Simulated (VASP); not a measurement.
Level of theory: PBE GGA, VASP's PBE PAW potentials (set 64) (plane waves; VASP 6.6.1).

VASP ran on this input.

KPOINTS:
```
Automatic mesh
0
Gamma
12 12 3
0 0 0
```

INCAR:
```
! general
SYSTEM   =  La
PREC     =  Accurate
ENCUT    =  500   ! plane-wave cut-off (eV)
LREAL    =  .FALSE.
LASPH    =  .TRUE.   ! aspherical one-centre terms

! electronic loop
EDIFF    =  1E-6   ! SCF stop (eV)
NELM     =  100   ! most electronic steps
ALGO     =  Normal
LMAXMIX  =  6   ! l cut-off of mixed one-centre charges

! smearing
ISMEAR   =  1   ! Methfessel-Paxton
SIGMA    =  0.1

! functional
GGA      =  PE

! ions
IBRION   =  2   ! conjugate gradients
NSW      =  40   ! most ionic steps
ISIF     =  3
EDIFFG   =  -0.02
PSTRESS  =  450

! output
LWAVE    =  .FALSE.
LCHARG   =  .FALSE.
```

### POSCAR
```
La
1.0
  1.5057520634  -2.6080400826   0.0000000000
  1.5057520634   2.6080400826   0.0000000000
  0.0000000000   0.0000000000   9.9391403354
La
4
direct
  0.0000000000   0.0000000000   0.5000000000
  0.0000000000   0.0000000000   0.0000000000
  0.3333330000   0.6666670000   0.2500000000
  0.6666670000   0.3333330000   0.7500000000
```

POTCAR, in this order: La (PBE.64 set). Program: vasp_std.

What VASP printed:

**OUTCAR**
```
 ion  position               nearest neighbor table
   1  0.000  0.000  0.500-   3 3.03   4 3.03   4 3.03   3 3.03   4 3.03   3 3.03
   2  0.000  0.000  0.000-   3 3.03   4 3.03   4 3.03   3 3.03   4 3.03   3 3.03
   3  0.333  0.667  0.250-   1 3.03   2 3.03   1 3.03   2 3.03   1 3.03   2 3.03
   4  0.667  0.333  0.750-   1 3.03   2 3.03   1 3.03   2 3.03   1 3.03   2 3.03
  LATTYP: Found a hexagonal cell.
 ALAT       =     3.0115049973
 C/A-ratio  =     3.3003897866
 Subroutine PRICEL returns:
 Original cell was already a primitive cell.
 Subroutine GETGRP returns: Found 24 space group operations
The static configuration has the point symmetry D_3d.
 The point group associated with its full space group is D_6h.
The dynamic configuration has the point symmetry D_3d.
 Subroutine INISYM returns: Found 24 space group operations
 Subroutine IBZKPT returns following result:
 Found     38 irreducible k-points:

 Following reciprocal coordinates:
            Coordinates               Weight
  0.000000  0.000000  0.000000      1.000000
  0.083333  0.000000  0.000000      6.000000
  0.166667  0.000000  0.000000      6.000000
  0.250000  0.000000  0.000000      6.000000
  0.333333  0.000000  0.000000      6.000000
...
```

### OSZICAR
```
       N       E                     dE             d eps       ncg     rms          rms(c)
DAV:   1     0.562318821633E+03    0.56232E+03   -0.13727E+04  2064   0.247E+03
DAV:   2     0.128100731492E+03   -0.43422E+03   -0.42805E+03  3008   0.549E+02
DAV:   3     0.719828940425E+01   -0.12090E+03   -0.11961E+03  3700   0.323E+02
DAV:   4    -0.118746168110E+02   -0.19073E+02   -0.18833E+02  3776   0.140E+02
DAV:   5    -0.140188450586E+02   -0.21442E+01   -0.20634E+01  3928   0.384E+01    0.149E+01
DAV:   6    -0.137228785274E+02    0.29597E+00   -0.30458E+00  3696   0.156E+01    0.815E+00
DAV:   7    -0.135147689804E+02    0.20811E+00   -0.76737E-01  3648   0.755E+00    0.929E-01
DAV:   8    -0.135253504610E+02   -0.10581E-01   -0.18938E-01  3832   0.330E+00    0.399E-01
DAV:   9    -0.135291034199E+02   -0.37530E-02   -0.39899E-02  3504   0.143E+00    0.146E-01
DAV:  10    -0.135302894896E+02   -0.11861E-02   -0.10638E-02  3728   0.562E-01    0.620E-02
DAV:  11    -0.135305538249E+02   -0.26434E-03   -0.27987E-03  3648   0.197E-01    0.190E-02
DAV:  12    -0.135306338255E+02   -0.80001E-04   -0.82942E-04  3168   0.719E-02    0.795E-03
DAV:  13    -0.135306605344E+02   -0.26709E-04   -0.27203E-04  2200   0.399E-02    0.273E-03
DAV:  14    -0.135306696389E+02   -0.91045E-05   -0.88960E-05  2104   0.252E-02    0.135E-03
DAV:  15    -0.135306725962E+02   -0.29573E-05   -0.30781E-05  2032   0.175E-02    0.505E-04
DAV:  16    -0.135306737297E+02   -0.11335E-05   -0.10480E-05  1920   0.157E-02    0.182E-04
DAV:  17    -0.135306741066E+02   -0.37698E-06   -0.37691E-06  1792   0.113E-02
   1 F= 0.83947740E+01 E0= 0.83946488E+01  d E =0.839477E+01
       N       E                     dE             d eps       ncg     rms          rms(c)
DAV:   1    -0.138527513141E+02   -0.32208E+00   -0.50419E+00  3464   0.417E+01    0.154E+00
DAV:   2    -0.137926387347E+02    0.60113E-01   -0.23952E-01  3570   0.644E+00    0.663E-01
DAV:   3    -0.137758436392E+02    0.16795E-01   -0.74747E-02  3782   0.320E+00    0.156E-01
DAV:   4    -0.137760661172E+02   -0.22248E-03   -0.49674E-03  3462   0.607E-01    0.816E-02
DAV:   5    -0.137760942318E+02   -0.28115E-04   -0.87868E-04  3830   0.293E-01    0.500E-02
DAV:   6    -0.137761083242E+02   -0.14092E-04   -0.25926E-04  3736   0.145E-01    0.185E-02
DAV:   7    -0.137761070500E+02    0.12743E-05   -0.61105E-05  3712   0.782E-02    0.690E-03
DAV:   8    -0.137761063222E+02    0.72779E-06   -0.44903E-06  2152   0.225E-02
   2 F= 0.83842731E+01 E0= 0.83838738E+01  d E =-.105009E-01
       N       E                     dE             d eps       ncg     rms          rms(c)
DAV:   1    -0.137701397307E+02    0.59673E-02   -0.34165E-03  3564   0.110E+00    0.388E-02
DAV:   2    -0.137701007038E+02    0.39027E-04   -0.15320E-04  3508   0.155E-01    0.170E-02
DAV:   3    -0.137700895558E+02    0.11148E-04   -0.49258E-05  3632   0.840E-02    0.403E-03
DAV:   4    -0.137700900221E+02   -0.46622E-06   -0.26372E-06  2086   0.174E-02
   3 F= 0.83842626E+01 E0= 0.83838370E+01  d E =-.105114E-01
       N       E                     dE             d eps       ncg     rms          rms(c)
DAV:   1    -0.135733865103E+02    0.19670E+00   -0.38057E+00  3376   0.368E+01    0.144E+00
DAV:   2    -0.135248602080E+02    0.48526E-01   -0.19496E-01  3404   0.529E+00    0.614E-01
DAV:   3    -0.135110565571E+02    0.13804E-01   -0.63600E-02  3634   0.310E+00    0.151E-01
DAV:   4    -0.135113185317E+02   -0.26197E-03   -0.42139E-03  3430   0.654E-01    0.679E-02
DAV:   5    -0.135114071931E+02   -0.88661E-04   -0.76927E-04  3856   0.276E-01    0.494E-02
DAV:   6    -0.135114317886E+02   -0.24595E-04   -0.21748E-04  3656   0.150E-01    0.112E-02
DAV:   7    -0.135114374724E+02   -0.56838E-05   -0.22161E-05  2990   0.470E-02    0.524E-03
DAV:   8    -0.135114379387E+02   -0.46638E-06   -0.35049E-06  1956   0.275E-02
   4 F= 0.83894040E+01 E0= 0.83907769E+01  d E =0.514138E-02
       N       E                     dE             d eps       ncg     rms          rms(c)
DAV:   1    -0.137209734847E+02   -0.20954E+00   -0.17319E+00  3346   0.239E+01    0.988E-01
DAV:   2    -0.136975151124E+02    0.23458E-01   -0.95878E-02  3554   0.387E+00    0.413E-01
DAV:   3    -0.136911784303E+02    0.63367E-02   -0.29374E-02  3690   0.204E+00    0.981E-02
DAV:   4    -0.136912633493E+02   -0.84919E-04   -0.18836E-03  3470   0.423E-01    0.471E-02
DAV:   5    -0.136912808472E+02   -0.17498E-04   -0.34075E-04  3904   0.186E-01    0.321E-02
DAV:   6    -0.136912801925E+02    0.65471E-06   -0.97345E-05  3472   0.899E-02    0.126E-02
DAV:   7    -0.136912782707E+02    0.19218E-05   -0.22833E-05  2842   0.520E-02    0.490E-03
DAV:   8    -0.136912779758E+02    0.29496E-06   -0.21821E-06  1864   0.257E-02
   5 F= 0.83827650E+01 E0= 0.83828686E+01  d E =-.149759E-02
       N       E                     dE             d eps       ncg     rms          rms(c)
DAV:   1    -0.136896731837E+02    0.16051E-02   -0.14781E-04  3494   0.223E-01    0.892E-03
DAV:   2    -0.136896711801E+02    0.20037E-05   -0.71664E-06  2538   0.357E-02    0.414E-03
DAV:   3    -0.136896706669E+02    0.51313E-06   -0.50951E-06  2442   0.258E-02
   6 F= 0.83827653E+01 E0= 0.83828813E+01  d E =-.149733E-02
       N       E                     dE             d eps       ncg     rms          rms(c)
DAV:   1    -0.136477299898E+02    0.41941E-01   -0.94972E-02  3428   0.554E+00    0.238E-01
DAV:   2    -0.136463913618E+02    0.13386E-02   -0.51296E-03  3374   0.901E-01    0.963E-02
DAV:   3    -0.136460530766E+02    0.33829E-03   -0.14896E-03  3590   0.466E-01    0.226E-02
DAV:   4    -0.136460590503E+02   -0.59737E-05   -0.10561E-04  3464   0.971E-02    0.106E-02
DAV:   5    -0.136460619142E+02   -0.28639E-05   -0.21065E-05  2984   0.470E-02    0.667E-03
DAV:   6    -0.136460633629E+02   -0.14487E-05   -0.51425E-06  2188   0.287E-02    0.311E-03
DAV:   7    -0.136460641998E+02   -0.83699E-06   -0.13164E-06  1666   0.224E-02
   7 F= 0.83827069E+01 E0= 0.83826755E+01  d E =-.584048E-04
       N       E                     dE             d eps       ncg     rms          rms(c)
DAV:   1    -0.136633739185E+02   -0.17311E-01   -0.14371E-02  3412   0.215E+00    0.931E-02
DAV:   2    -0.136631736104E+02    0.20031E-03   -0.79659E-04  3386   0.358E-01    0.375E-02
DAV:   3    -0.136631224361E+02    0.51174E-04   -0.22391E-04  3604   0.182E-01    0.867E-03
DAV:   4    -0.136631217399E+02    0.69619E-06   -0.14506E-05  2688   0.371E-02    0.394E-03
DAV:   5    -0.136631209699E+02    0.77000E-06   -0.18385E-06  1828   0.207E-02
   8 F= 0.83826601E+01 E0= 0.83826846E+01  d E =-.105219E-03
```

File OUTCAR:
```
------------------------ aborting loop because EDIFF is reached ----------------------------------------
  FORCE on cell =-STRESS in cart. coord.  units (eV):
  Direction    XX          YY          ZZ          XY          YZ          ZX
  --------------------------------------------------------------------------------------
  Total       22.0550609     22.0551010     22.0500516     -0.0000000      0.0000000      0.0000000
  in kB      450.1894210    450.1902391    450.0871718     -0.0000000      0.0000000      0.0000000
  external PRESSURE =       0.1556107 kB  Pullay stress =     450.0000000 kB
  volume of cell :       78.49
      direct lattice vectors                 reciprocal lattice vectors
     1.518396482 -2.629942242 -0.000000000     0.329294757 -0.190118244 -0.000000000
     1.518396482  2.629942242  0.000000000     0.329294757  0.190118244 -0.000000000
     0.000000000  0.000000000  9.827932450    -0.000000000 -0.000000000  0.101750801
 POSITION                                       TOTAL-FORCE (eV/Angst)
 -----------------------------------------------------------------------------------
      0.00000      0.00000      4.91397         0.000000     -0.000000      0.000000
      0.00000      0.00000      9.82793         0.000000     -0.000000      0.000000
      1.51840      0.87665      2.45698        -0.000000      0.000000     -0.000000
      1.51840     -0.87665      7.37095        -0.000000     -0.000000      0.000000
 -----------------------------------------------------------------------------------
    total drift:                               -0.000000     -0.000000      0.000000
  FREE ENERGIE OF THE ION-ELECTRON SYSTEM (eV)
  ---------------------------------------------------
  free  energy   TOTEN  =       -13.6631209699 eV

  energy  without entropy=      -13.6630472709  energy(sigma->0) =      -13.66309640
  enthalpy is  TOTEN    =         8.3826600594 eV   P V=       22.0457810293

 reached required accuracy - stopping structural energy minimisation
```
(Selected blocks of OUTCAR.)

**CONTCAR**
```
La
   1.00000000000000
     1.5183964818914253   -2.6299422422950789   -0.0000000000000000
     1.5183964818914253    2.6299422422950789    0.0000000000000000
     0.0000000000000000    0.0000000000000000    9.8279324496327529
  La
     4
Direct
     0.0000000000000000    0.0000000000000000    0.5000000000000000
     0.0000000000000000    0.0000000000000000    1.0000000000000000
     0.3333330000000032    0.6666669999999968    0.2500000000000000
     0.6666669999999968    0.3333330000000032    0.7500000000000000
```

The compound is La in the dhcp structure. This run relaxes it under an external pressure of 45 GPa. Symmetry was kept, so distortions that lower it aren't found.
